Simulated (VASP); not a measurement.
# NaNiO2 (R-3m) in VASP: further runs

Runs on NaNiO2. Level: PBEsol+U. Tasks: single point.

Program: VASP 6.6.1. These are calculated values, not measurements. Logs are shortened: lines on timing, memory, paths and dates and some standing lists are left out, and cuts for length are marked.

## Step 1: Starting point

Symmetry: R-3m, No. 166, trigonal system. Conventional cell: a = 2.974 Å, b = 2.974 Å, c = 15.635 Å, α = 90.00°, β = 90.00°, γ = 120.00°. Around Na (site symmetry -3m) lie 6 O at 2.32 Å. Ni (site symmetry -3m) is surrounded by 6 O at 2.01 Å. O (site symmetry 3m) is surrounded by 3 Ni at 2.01 Å.

The cell was built by a generator and needn't be a form met in nature.

## Step 2: Single point, PBEsol+U, collinear spin, twin_end start

Contents of INCAR:

```
SYSTEM = NaNiO2
PREC     = Accurate       ! precision mode
ENCUT    = 520            ! plane-wave cutoff, eV
EDIFF    = 1E-6           ! SCF threshold, eV
ISMEAR   = -1             ! smearing method
SIGMA    = 0.03           ! smearing width, eV
LREAL    = .False.        ! projectors in reciprocal space
LASPH    = .True.         ! aspherical terms in the spheres
NELM     = 150            ! most SCF steps
ALGO     = Normal         ! electronic algorithm
ISIF     = 2              ! what is computed and relaxed
LWAVE    = .False.        ! write WAVECAR
LCHARG   = .True.         ! write CHGCAR
ISPIN    = 2              ! spin polarisation
MAGMOM   = 0 0 1.58 -1.58 0.06 -0.06 0.06 -0.06 ! initial moments
LORBIT   = 11             ! projections on sites
LMAXMIX  = 4              ! l up to which the mixer works
LDAU     = .True.         ! DFT+U
LDAUTYPE = 2            
LDAUL    = -1 2 -1        ! shell
LDAUU    = 0 7.8 0        ! U, eV
LDAUJ    = 0 0 0        
LDAUPRINT= 1            
GGA      = PS             ! functional
LVHAR    = .True.       
NBANDS   = 43             ! bands
KPAR     = 4
```

Contents of KPOINTS:

```
regular mesh
0
Gamma
  12 7 7
  0 0 0
```

Contents of POSCAR:

```
NaNiO2
1.0
   -1.4867662143      2.5751546220      0.0000000000
   -4.4602986428     -2.5751546220      0.0000000000
    1.4867662143      0.8583848737      5.2117771373
Na Ni O
2 2 4
Direct
    0.5000000000      0.5000000000      0.0000000000
    0.0000000000      0.0000000000      0.0000000000
    0.5000000000      0.0000000000      0.5000000000
    0.0000000000      0.5000000000      0.5000000000
    0.5000000000      0.7334466210      0.7003398630
    0.0000000000      0.2334466210      0.7003398630
    0.5000000000      0.2665533790      0.2996601370
    0.0000000000      0.7665533790      0.2996601370
```

Potentials or basis: VASP PAW PBE potentials, release 64 (Na_pv, Ni, O).

On the command line:

```
> cat potpaw_PBE.64/Na_pv/POTCAR potpaw_PBE.64/Ni/POTCAR potpaw_PBE.64/O/POTCAR > POTCAR
> mpirun -np 4 vasp_std > vasp.out
```

OUTCAR:

```text
SYSTEM = NaNiO2
   PREC = Accurate
   ENCUT = 520
   EDIFF = 1E-6
   ISMEAR = -1
   LREAL = .False.
   LASPH = .True.
   NELM = 150
   ISIF = 2
   ISPIN = 2
   LORBIT = 11
   GGA = PS

 ion  position               nearest neighbor table
   1  0.500  0.500  0.000-   8 2.32   6 2.32   7 2.32   5 2.32   8 2.32   6 2.32
   2  0.000  0.000  0.000-   7 2.32   5 2.32   8 2.32   6 2.32   7 2.32   5 2.32
   3  0.500  0.000  0.500-   5 2.01   7 2.01   6 2.01   8 2.01   6 2.01   8 2.01   4 2.97   4 2.97
                             4 2.97   4 2.97
   4  0.000  0.500  0.500-   6 2.01   8 2.01   5 2.01   7 2.01   5 2.01   7 2.01   3 2.97   3 2.97
                             3 2.97   3 2.97
   5  0.500  0.733  0.700-   3 2.01   4 2.01   4 2.01   2 2.32   1 2.32   2 2.32
   6  0.000  0.233  0.700-   4 2.01   3 2.01   3 2.01   1 2.32   2 2.32   1 2.32
   7  0.500  0.267  0.300-   3 2.01   4 2.01   4 2.01   2 2.32   1 2.32   2 2.32
   8  0.000  0.767  0.300-   4 2.01   3 2.01   3 2.01   1 2.32   2 2.32   1 2.32

  LATTYP: Found a simple monoclinic cell.
 ALAT       =     5.1503092441
 B/A-ratio  =     0.5773502692
 C/A-ratio  =     1.0654215802
 COS(beta)  =    -0.3128651977

  Lattice vectors:

 A1 = (  -4.4602986428,  -2.5751546220,   0.0000000000)
 A2 = (   1.4867662143,  -2.5751546220,   0.0000000000)
 A3 = (   1.4867662143,   0.8583848737,   5.2117771373)

Analysis of symmetry for initial positions (statically):
=====================================================================
 Subroutine PRICEL returns following result:

  LATTYP: Found a trigonal (rhomboedric) cell.
 ALAT       =     5.4872506136
 COS(alpha) =     0.8531730521
[... 12 lines left out ...]
 Subroutine GETGRP returns: Found  4 space group operations
 (whereof  4 operations were pure point group operations)
 out of a pool of  4 trial point group operations.

The static configuration has the point symmetry C_2h.

Analysis of symmetry for dynamics (positions and initial velocities):
=====================================================================
 Subroutine PRICEL returns following result:

  LATTYP: Found a trigonal (rhomboedric) cell.
 ALAT       =     5.4872506136
 COS(alpha) =     0.8531730521
[... 12 lines left out ...]
 Subroutine GETGRP returns: Found  4 space group operations
 (whereof  4 operations were pure point group operations)
 out of a pool of  4 trial point group operations.

The dynamic configuration has the point symmetry C_2h.

Analysis of structural, dynamic, and magnetic symmetry:
=====================================================================
 Subroutine PRICEL returns following result:

  LATTYP: Found a trigonal (rhomboedric) cell.
 ALAT       =     5.4872506136
 COS(alpha) =     0.8531730521
[... 12 lines left out ...]
 Subroutine GETGRP returns: Found  4 space group operations
 (whereof  4 operations were pure point group operations)
 out of a pool of  4 trial point group operations.

The overall configuration has the point symmetry C_2h.

 Subroutine INISYM returns: Found  4 space group operations
 (whereof  4 operations are pure point group operations),
 and found     2 'primitive' translations

----------------------------------------------------------------------------------------

                                     Primitive cell

  volume of cell :      39.9082

  direct lattice vectors                    reciprocal lattice vectors
    -1.486766214  0.858384874  5.211777137    -0.336300351  0.194163098  0.063957711
     0.000000000 -1.716769748  5.211777137     0.000000000 -0.388326197  0.063957710
     1.486766214  0.858384874  5.211777137     0.336300351  0.194163098  0.063957711

  length of vectors
[... 158 lines left out ...]
  o =  0.9892  v = -0.4554  0.1132 -0.8199  0.1960 -0.2629  0.0000  0.0000  0.0000  0.0000  0.0000      0.0000  0.0000  0.0000  0.0000  0.0000  0.0000  0.0000  0.0000  0.0000  0.0000
  o =  0.9909  v =  0.0000  0.0000  0.0000  0.0000  0.0000 -0.6471  0.2851 -0.3415  0.4937 -0.3736      0.0000  0.0000  0.0000  0.0000  0.0000  0.0000  0.0000  0.0000  0.0000  0.0000
  o =  0.9919  v = -0.6041  0.2184  0.5680  0.3783 -0.3488  0.0000  0.0000  0.0000  0.0000  0.0000      0.0000  0.0000  0.0000  0.0000  0.0000  0.0000  0.0000  0.0000  0.0000  0.0000
  o =  0.9932  v =  0.4482  0.3838 -0.0000 -0.2216 -0.7764  0.0000  0.0000  0.0000  0.0000  0.0000      0.0000  0.0000  0.0000  0.0000  0.0000  0.0000  0.0000  0.0000  0.0000  0.0000

atom =   4  type =  2  l = 2

 onsite density matrix

spin component  1

  0.7043 -0.0003 -0.0022 -0.3756  0.0019
 -0.0003  0.4914 -0.0029  0.0021 -0.3752
 -0.0022 -0.0029  0.9866 -0.0051 -0.0012
 -0.3756  0.0021 -0.0051  0.4937 -0.0003
  0.0019 -0.3752 -0.0012 -0.0003  0.7020

spin component  2

  0.9842 -0.0039  0.0001 -0.0133 -0.0033
 -0.0039  0.9758  0.0014 -0.0072 -0.0088
  0.0001  0.0014  0.9899  0.0025  0.0001
 -0.0133 -0.0072  0.0025  0.9675 -0.0039
 -0.0033 -0.0088  0.0001 -0.0039  0.9880

 occupancies and eigenvectors

  o =  0.2060  v = -0.3020  0.6902  0.0000 -0.3985  0.5230  0.0000  0.0000  0.0000  0.0000  0.0000      0.0000  0.0000  0.0000  0.0000  0.0000  0.0000  0.0000  0.0000  0.0000  0.0000
  o =  0.2098  v =  0.5233  0.3984  0.0080  0.6900  0.3021  0.0000  0.0000  0.0000  0.0000  0.0000      0.0000  0.0000  0.0000  0.0000  0.0000  0.0000  0.0000  0.0000  0.0000  0.0000
  o =  0.9543  v =  0.0000  0.0000  0.0000  0.0000  0.0000  0.4215  0.4353 -0.0718  0.7540  0.2433      0.0000  0.0000  0.0000  0.0000  0.0000  0.0000  0.0000  0.0000  0.0000  0.0000
  o =  0.9768  v =  0.0000  0.0000  0.0000  0.0000  0.0000 -0.2216  0.7764  0.0000 -0.4482  0.3838      0.0000  0.0000  0.0000  0.0000  0.0000  0.0000  0.0000  0.0000  0.0000  0.0000
  o =  0.9851  v = -0.3985 -0.5230 -0.0000  0.3020  0.6902  0.0000  0.0000  0.0000  0.0000  0.0000      0.0000  0.0000  0.0000  0.0000  0.0000  0.0000  0.0000  0.0000  0.0000  0.0000
  o =  0.9861  v = -0.2396  0.1002  0.9398  0.1736 -0.1383  0.0000  0.0000  0.0000  0.0000  0.0000      0.0000  0.0000  0.0000  0.0000  0.0000  0.0000  0.0000  0.0000  0.0000  0.0000
  o =  0.9892  v =  0.0000  0.0000  0.0000  0.0000  0.0000 -0.4554  0.1132 -0.8199  0.1960 -0.2629      0.0000  0.0000  0.0000  0.0000  0.0000  0.0000  0.0000  0.0000  0.0000  0.0000
  o =  0.9909  v = -0.6471  0.2851 -0.3415  0.4937 -0.3736  0.0000  0.0000  0.0000  0.0000  0.0000      0.0000  0.0000  0.0000  0.0000  0.0000  0.0000  0.0000  0.0000  0.0000  0.0000
  o =  0.9919  v =  0.0000  0.0000  0.0000  0.0000  0.0000 -0.6041  0.2184  0.5680  0.3783 -0.3488      0.0000  0.0000  0.0000  0.0000  0.0000  0.0000  0.0000  0.0000  0.0000  0.0000
  o =  0.9932  v =  0.0000  0.0000  0.0000  0.0000  0.0000  0.4482  0.3838 -0.0000 -0.2216 -0.7764      0.0000  0.0000  0.0000  0.0000  0.0000  0.0000  0.0000  0.0000  0.0000  0.0000

 number of electron      57.9999974 magnetization      -0.0000000

 Free energy of the ion-electron system (eV)
  ---------------------------------------------------
  ext. energy  EPLUGINS =         0.00000000
  ---------------------------------------------------
  free energy    TOTEN  =       -38.78577849 eV

  energy without entropy =      -38.76836394  energy(sigma->0) =      -38.77707121

 E-fermi :   3.4180     XC(G=0): -11.4674

 val. band max:        3.4168653490   @ k =   0.0833   0.1429   0.4286
 cond. band min:       3.4183636484   @ k =   0.4167   0.0000  -0.0000
 fundamental gap:      0.0014982994
 Fermi energy:         3.4179920628

 spin component 1

 k-point     1 :       0.0000    0.0000    0.0000
  band No.  band energies     occupation
      1     -17.9485      1.00000
      2     -17.8127      1.00000
      3     -17.6849      1.00000
      4     -17.6739      1.00000
      5     -17.6329      1.00000
      6     -17.6270      1.00000
[... 2105 lines left out ...]
     40      16.9333      0.00000
     41      17.1032      0.00000

 [... further k-points ...]

 [bands above 41 left out]

------------------------ aborting loop because EDIFF is reached ----------------------------------------

  FORCE on cell =-STRESS in cart. coord.  units (eV):
  Direction    XX          YY          ZZ          XY          YZ          ZX
  --------------------------------------------------------------------------------------
  -------------------------------------------------------------------------------------
  Total       -2.7089088     -2.4914132     -0.8842683     -0.1883568     -0.1370512     -0.2374253
  in kB      -54.3767380    -50.0108821    -17.7501819     -3.7809421     -2.7510698     -4.7659098
  external PRESSURE =     -40.7126006 kB  Pullay stress =       0.0000000 kB

 VOLUME and BASIS-vectors are now :
 -----------------------------------------------------------------------------
  energy-cutoff  :      520.00
  volume of cell :       79.82
      direct lattice vectors                 reciprocal lattice vectors
    -1.486766214  2.575154622  0.000000000    -0.168150176  0.291244647  0.000000000
    -4.460298643 -2.575154622  0.000000000    -0.168150176 -0.097081549  0.063957710
     1.486766214  0.858384874  5.211777137     0.000000000  0.000000000  0.191873131

 POSITION                                       TOTAL-FORCE (eV/Angst)
 -----------------------------------------------------------------------------------
     -2.97353      0.00000      0.00000         0.000000      0.000000      0.000000
      0.00000      0.00000      0.00000         0.000000      0.000000      0.000000
      0.00000      1.71677      2.60589         0.000000      0.000000      0.000000
     -1.48677     -0.85838      2.60589         0.000000      0.000000      0.000000
     -2.97353     -0.00000      3.65002        -0.052960     -0.030576     -0.493094
      0.00000     -0.00000      3.65002        -0.052960     -0.030576     -0.493094
     -1.48677      0.85838      1.56176         0.052960      0.030576      0.493094
     -2.97353     -1.71677      1.56176         0.052960      0.030576      0.493094
 -----------------------------------------------------------------------------------
    total drift:                                0.000000      0.000000      0.000000

  FREE ENERGIE OF THE ION-ELECTRON SYSTEM (eV)
  ---------------------------------------------------
  free  energy   TOTEN  =       -38.7857784886 eV

  energy  without entropy=      -38.7683639393  energy(sigma->0) =      -38.77707121

 total charge

# of ion       s       p       d       tot
------------------------------------------
    1        0.074   6.014   0.000   6.088
    2        0.074   6.014   0.000   6.088
    3        0.400   0.549   8.251   9.201
    4        0.400   0.549   8.251   9.201
    5        1.560   3.378   0.000   4.938
    6        1.560   3.378   0.000   4.938
    7        1.560   3.378   0.000   4.938
    8        1.560   3.378   0.000   4.938
--------------------------------------------------
tot          7.189  26.639  16.503  50.331

 magnetization (x)

# of ion       s       p       d       tot
------------------------------------------
    1        0.004   0.000   0.000   0.004
    2       -0.004  -0.000   0.000  -0.004
    3        0.010   0.009   1.525   1.544
    4       -0.010  -0.009  -1.525  -1.544
    5       -0.002   0.058   0.000   0.057
    6        0.002  -0.058   0.000  -0.057
    7       -0.002   0.058   0.000   0.057
    8        0.002  -0.058   0.000  -0.057
--------------------------------------------------
tot          0.000   0.000  -0.000  -0.000
```

Wall time 3.2 min (4 MPI ranks of Intel Xeon 6975P-C (Granite Rapids), shared host); peak memory 0.82 GiB.

Results:

```
Free energy                                           : -38.7858 eV
Pressure                                              : -4.1 GPa
Largest force                                         : 0.497 eV/Å
Band gap on the k mesh                                : none (metal or under the smearing width)
Net moment                                            : 0.00 μB per cell
Site moments                                          : Na +0.00, -0.00; Ni +1.54, -1.54; O +0.06, -0.06 μB
Valence electrons inside the program's atomic spheres : Na 6.09; Ni 9.20; O 4.94
```

Forces on the atoms (eV/Å):
```
Na   0.000  0.000  0.000
Na   0.000  0.000  0.000
Ni   0.000  0.000  0.000
Ni   0.000  0.000  0.000
O   -0.053 -0.031 -0.493
O   -0.053 -0.031 -0.493
O    0.053  0.031  0.493
O    0.053  0.031  0.493
```

Eigenvalues of the final occupation matrices:
```tsv
site	spin	trace	eigenvalues
site 3 d	1	4.91	0.95 0.98 0.99 0.99 0.99
site 3 d	2	3.38	0.21 0.21 0.99 0.99 0.99
site 4 d	1	3.38	0.21 0.21 0.99 0.99 0.99
site 4 d	2	4.91	0.95 0.98 0.99 0.99 0.99
```

Caveat: the PAW data sets were made with another functional, which shifts forces and pressure a little.

## Step 3: Single point, PBEsol+U, collinear spin, twin_end start

This run uses another cell than the first one, of 10.59 Å³/atom, 1.062 times its volume.

Contents of INCAR:

```
SYSTEM = NaNiO2
PREC = Accurate
ENCUT = 520
EDIFF = 1E-7
ISMEAR = -1
SIGMA = 0.03
LREAL = .FALSE.
LASPH = .TRUE.
NELM = 150
ALGO = Normal
ISIF = 2
LWAVE = .FALSE.
LCHARG = .TRUE.
ISPIN = 2
MAGMOM = 0 0 1.65 1.65 -0.29 -0.29 -0.29 -0.29
LORBIT = 11
LMAXMIX = 4
LDAU = .TRUE.
LDAUTYPE = 2
LDAUL = -1 2 -1
LDAUU = 0 7.8 0
LDAUJ = 0 0 0
LDAUPRINT = 1
GGA = PS
LVHAR = .TRUE.
NBANDS = 43
KPAR = 4
```

Contents of KPOINTS:

```
regular mesh
0
G
  12 7 7
  0 0 0
```

POSCAR: that of step 2 with these lines changed.

```diff
@@ -2,5 +2,5 @@
 1.0
-   -1.4867662143      2.5751546220      0.0000000000
-   -4.4602986428     -2.5751546220      0.0000000000
-    1.4867662143      0.8583848737      5.2117771373
+   -1.5168099899      2.6271919678      0.0000000000
+   -4.5504299696     -2.6271919678      0.0000000000
+    1.5168099899      0.8757306556      5.3170939391
 Na Ni O
```

Potentials or basis: VASP PAW PBE potentials, release 64 (Na_pv, Ni, O).

On the command line:

```
> cat potpaw_PBE.64/Na_pv/POTCAR potpaw_PBE.64/Ni/POTCAR potpaw_PBE.64/O/POTCAR > POTCAR
> mpirun -np 4 vasp_std > vasp.out
```

Wall time 8 min (4 MPI ranks of Intel Xeon Platinum 8488C (Sapphire Rapids), shared host); peak memory 0.87 GiB.

Results (log left out):

```yaml
Free_energy: -38.6882 eV
Pressure: -9.3 GPa
Largest_force: 0.648 eV/Å
Band_gap_on_the_k_mesh: none (metal or under the smearing width)
Net_moment: 2.00 μB per cell
Site_moments: Na +0.01; Ni +1.61; O -0.26 μB
Valence_electrons_inside_the_program's_atomic_spheres: Na 6.07; Ni 9.06; O 4.91
```

Forces in eV/Å, atoms in the order of the input:
```
Na   0.000  0.000  0.000
Na   0.000  0.000  0.000
Ni   0.000  0.000  0.000
Ni   0.000  0.000  0.000
O    0.000  0.000 -0.648
O    0.000  0.000 -0.648
O    0.000  0.000  0.648
O    0.000  0.000  0.648
```

Stress tensor (GPa, compression positive):
```
-10.30   0.00   0.00
  0.00 -10.30   0.00
  0.00   0.00  -7.19
```

Levels at points of the mesh, in eV from the Fermi level:
Spin up:
| k point | band 28 | band 29 | band 30 | band 31 | band 32 | band 33 |
| --- | --- | --- | --- | --- | --- | --- |
| (0.00, 0.00, 0.00) | -0.30 | 0.08 | 0.40 | 0.43 | 0.43 | 4.39 |
| (0.50, 0.00, 0.00) | -1.31 | -0.44 | -0.44 | 0.10 | 0.10 | 8.92 |
Spin down:
| k point | band 24 | band 25 | band 26 | band 27 | band 28 | band 29 | band 30 | band 31 | band 32 | band 33 |
| --- | --- | --- | --- | --- | --- | --- | --- | --- | --- | --- |
| (0.00, 0.00, 0.00) | -1.63 | -1.30 | -0.81 | -0.81 | -0.77 | 4.29 | 4.32 | 4.32 | 4.38 | 4.40 |
| (0.50, 0.00, 0.00) | -1.96 | -1.72 | -1.72 | -1.32 | -1.32 | 4.08 | 4.08 | 4.30 | 4.30 | 8.90 |

Eigenvalues of the final occupation matrices:
```csv
site,spin,trace,eigenvalues
site 3 d,1,4.90,0.97 0.97 0.99 0.99 0.99
site 3 d,2,3.32,0.18 0.18 0.99 0.99 0.99
site 4 d,1,4.90,0.97 0.97 0.99 0.99 0.99
site 4 d,2,3.32,0.18 0.18 0.99 0.99 0.99
```

Caveat: the PAW data sets were made with another functional, which shifts forces and pressure a little.
